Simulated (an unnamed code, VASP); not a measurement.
**Cross-check of PdS2 between VASP and the unnamed code**

One calculation is typed for both programs; each brings its own data sets and cutoff. How far apart do they land? The cell is taken from a series of runs on this material, whose earlier steps may have relaxed, scaled, displaced or heated it; both programs get it as it stands.

Main program and level: unnamed code; plane waves, with VASP 6.6.1 beside it; zone-centre phonons at PBEsol.

### 1. The starting structure

The cell holds 3 atoms: 1 Pd and 2 S. Its edges and angles: a = 3.828 Å, b = 3.828 Å, c = 30.000 Å, α = 90.0°, β = 90.0°, γ = 120.0°. Vacuum lies along c.

### 2. The unnamed code: zone-centre phonons, PBEsol

The unnamed code runs on its default PAW (the set named soft_2) files.

Second derivatives magnify differences that forces hide, and they need a tight electronic threshold.

input.yaml reads:

```yaml
crystal:
  lattice:
    - [3.8276359963, 0.0, 0.0]
    - [-1.9138179982, 3.3148300093, 0.0]
    - [0.0, 0.0, 30.0]
  atoms:
    - { symbol: Pd, position: [0.3333333333, 0.6666666667, 0.3333333333] }
    - { symbol: S, position: [0.6666666667, 0.3333333333, 0.3679734375] }
    - { symbol: S, position: [0.6666666667, 0.3333333333, 0.2986932292] }
  periodic: [true, true, false]
kpoints:
  mp_grid: { grid: [12, 12, 1] }
hamiltonian:
  xc: pbesol
scf:
  occupations: { method: methfessel_paxton, width: 0.15 }
output:
  eigenvalues: true
phonons:
  method: dfpt
```

Started as:

```console
$ dft run input.yaml --threads 8 --pin off --max-ram 14336MiB --backend cpu --events-out ev --progress --plain --runs-dir out
```

Numbers of over 12 decimals in the logs are rounded to 6 here.

Output:

```text
Engine: dft, aarch64-unknown-linux-gnu
Pseudopotentials: kind: paw
Pseudopotential: Pd, paw, valence charge 18, recommended cutoff 420 eV (normal), Pd.paw
Pseudopotential: S, paw, valence charge 6, recommended cutoff 420 eV (normal), S.paw
Functional definition: PBEsol
  exchange = pbesol_x
  correlation = pbesol_c
Crystal: 3 atoms, lattice volume = 380.639 Å³
Basis set: ecut = 420 eV, 7445 PW (Γ), exchange–correlation on 54×54×432 points (8 copies of the dense FFT grid, shifted against one another)
Bands: 19, of which v1, the nominal top of the filled ones, is band 15 counted from 1 (14 counted from 0)
Symmetry: 12 space group operations
k-points: 43 of 144 (irreducible under 2 space group operations, time reversal used)
Non-local potential: Pd, projectors of the file, l = 0: 2, l = 1: 2, l = 2: 2, l = 3: 1
Non-local potential: S, projectors of the file, l = 0: 2, l = 1: 2, l = 2: 2
PAW form: soft (Blöchl's): semilocal exchange-correlation on the pseudo side does not see the compensation charge
PAW frozen core: Pd, regenerated for the run's functional, and the local potential with it (the file was generated under x = pbe(κ = 0.804, μ = 0.219515), c = pbe(β = 0.066725))
PAW frozen core: S, regenerated for the run's functional, and the local potential with it (the file was generated under x = pbe(κ = 0.804, μ = 0.219515), c = pbe(β = 0.066725))
PAW one-centre angular grid: Pd, 590 points (default); XC on 64 Gauss nodes
PAW one-centre angular grid: S, 110 points (default); XC on 64 Gauss nodes
Initial density: superposition of atomic densities (neutral atoms: chi_scale 0, normalization atom), corrected by the library's trained network
Initial wavefunctions: pseudopotential atomic-orbital guess
Functional: x = pbesol(κ = 0.804, μ = 0.123457), c = pbesol(β = 0.046)
SCF iter   1: F=—  HF=-8676.289823 eV  |F-HF|=—  |Δ(HF+E_count)|=         —  Δρ=4.52e-3  dr2=1.20e-1  ethr=1.77e-3  ⟨swp⟩=12.7  Hψ=7094  notcnv=0
preconditioner: auto → LDOS  [metal: Δε(μ)=0.048 eV  Ē_g=8.695 eV  σ=0.150 eV  W_gap=0.26  n_scr=16 (ndim 8)  ℏωp=8.9 eV  f_vac=0.814  D(μ)=0.56/eV (n_scr^D=4)  β→1.0]
SCF iter   2: F=—  HF=-8676.288855 eV  |F-HF|=—  |Δ(HF+E_count)|=   9.68e-4  S|Δr|=    0.00e0  Δρ=3.49e-3  dr2=7.44e-2  ethr=4.02e-4  ⟨swp⟩=3.5  Hψ=2267  notcnv=0
SCF iter   3: F=—  HF=-8676.271115 eV  |F-HF|=—  |Δ(HF+E_count)|=   1.77e-2  S|Δr|=    0.00e0  Δρ=7.61e-4  dr2=2.87e-3  ethr=2.48e-4  ⟨swp⟩=2.3  Hψ=1490  notcnv=0
SCF iter   4: F=—  HF=-8676.270397 eV  |F-HF|=—  |Δ(HF+E_count)|=   7.18e-4  S|Δr|=    0.00e0  Δρ=1.21e-4  dr2=5.74e-5  ethr=9.56e-6  ⟨swp⟩=3.0  Hψ=1751  notcnv=0
SCF iter   5: F=—  HF=-8676.270456 eV  |F-HF|=—  |Δ(HF+E_count)|=   5.89e-5  S|Δr|=    0.00e0  Δρ=5.22e-5  dr2=1.41e-5  ethr=1.91e-7  ⟨swp⟩=3.0  Hψ=1838  notcnv=0
SCF iter   6: F=—  HF=-8676.270464 eV  |F-HF|=—  |Δ(HF+E_count)|=   7.24e-6  S|Δr|=    0.00e0  Δρ=9.08e-6  dr2=2.03e-7  ethr=4.69e-8  ⟨swp⟩=3.1  Hψ=1713  notcnv=0
SCF iter   7: F=—  HF=-8676.270552 eV  |F-HF|=—  |Δ(HF+E_count)|=   8.87e-5  S|Δr|=    0.00e0  Δρ=2.19e-6  dr2=9.37e-9  ethr=6.76e-10  ⟨swp⟩=3.2  Hψ=1832  notcnv=0
SCF iter   8: F=—  HF=-8676.270552 eV  |F-HF|=—  |Δ(HF+E_count)|=   1.84e-7  S|Δr|=    0.00e0  Δρ=1.88e-7  dr2=1.13e-10  ethr=3.12e-11  ⟨swp⟩=3.1  Hψ=1677  notcnv=0
SCF iter   9: F=-8676.270552 eV  HF=-8676.270552 eV  |F-HF|=2.11e-10  |Δ(HF+E_count)|=   1.75e-9  S|Δr|=    0.00e0  Δρ=3.46e-8  dr2=2.19e-12  ethr=1.00e-12  ⟨swp⟩=16.7  Hψ=6938  notcnv=0
SCF 1 converged in 9 iterations: F = -8676.270552 eV  dr2 = 2.19e-12
  greatest PAW one-centre occupation: 0.999 electrons in one spin orbital (limit 2), on the Pd atom at site 0 (counted from 0), in its partial waves of l = 0
DFPT response loops at Γ: preconditioner auto → none (partly filled bands, converged f_vac=0.810); β = 0.50; Broyden in place of MSR1
SCF converged after 9 iterations
Stability not checked: this state was not tested for a lower state beside it, because cold or Methfessel-Paxton smearing, or corrected tetrahedra, fill the levels in a way that the test cannot read (fill_not_monotonic; see scf.lower_state_search)
Free energy (F): -8676.270552 eV
Harris-Foulkes:  -8676.270552 eV  (|F-HF|=2.11e-10)
Internal energy: -8676.271498 eV  (E = F + TS)
E sigma→0 (E₀):  -8676.270789 eV
Entropy (-TS):   0.000946 eV (0.315 meV/atom)
Fermi energy:    -4.071289 eV
Step filling:    the computed levels leave a gap of 0.0000 eV = 0.0 smearing widths at the electron count; against every level under it full and every level over it empty, smearing changes F+E_penalty+E_count by -0.197 meV and its σ→0 estimate by -0.433 meV
--- Per-component energies (eV) ---
  E_band       = -724.578044
  E_kinetic    = 726.211161
  E_local      = -45001.345804  (includes V_loc(G=0)·N_el)
  E_nonlocal   = 278.318370
  E_hartree    = 21998.141223
  E_xc         = -358.163506
  E_vxc        = -383.574044  (∫ρ·V_xc dr)
  E_paw        = -4853.862539  (= ΣΔE_a)
  E_vpaw       = -340.470486  (= ΣTr[D̂ρ^β])
  E_aug_tail   = 0.000214  (compensation charges beyond the density's cutoff)
  E_ewald      = 18534.002960
  E_core_change = 0.426423  (= ΣΔE_core)
  E_smearing   = 0.000946  (= −TS)
  E_closure    = -0.000000  (closes the sum)
  Σ components = -8676.270552   (vs F -8676.270552, Δ=0.00e0)
--- Band table (eV; the first three rows and the last of 43) ---
  k-point 0: bands = [... 11 lower, -6.1688, -4.0732, -4.0732, -4.0645, -4.0645, -3.1332, -2.6354, -0.2891]
  k-point 1: bands = [... 11 lower, -6.2131, -4.4292, -4.2532, -4.2262, -4.0076, -3.0610, -2.2391, -0.2067]
  k-point 2: bands = [... 11 lower, -6.3622, -5.0858, -4.6710, -4.6418, -3.8356, -2.8600, -1.5032, 0.0312]
  k-point 42: bands = [... 11 lower, -7.3644, -7.0812, -6.0912, -6.0210, -3.4398, -1.8837, 1.3394, 1.5454]
--- Phonons (Γ-DFPT): 4 representative perturbations + reference, on 43 of 144 k-points (Σ response iterations 23) ---
  k mesh reduced under 2 symmetry operations, with k and −k counted as one. Each operation leaves every solved perturbation unchanged. A smaller set is not used because it would not reduce the number of displacements times k-points to solve
  ASR residual: 7.302e-5 → 0.000e0 eV/Å²; symmetrization residual: 1.227e-5 eV/Å²
  ASR residual per site (eV/Å²): 3.65e-5 7.30e-5 7.30e-5
  Γ frequencies (cm⁻¹): -118.95 -118.95 0.00 0.00 0.00 81.78 174.21 174.21 484.26
  non-analytic LO–TO correction: not included (Born effective charges unavailable; polar crystals: no LO–TO splitting at Γ)
```

Wall time 28 s (8 threads of Arm Neoverse V2, shared host); peak memory 1.6 GiB.

[end of part 1 of 2]

[Lines on the potential files, build, host, timing and source positions are cut from VASP's logs without a mark.]

[Logs are printed without paths, hosts, clocks, repeated set-up lines and the standing remarks that a program may print on its own settings, such as how far it seeks lower states.]

[Hosts, paths, dates, database ids (printed as entryN), source tags and the programs' standing remarks are cut or masked in the printed files.]
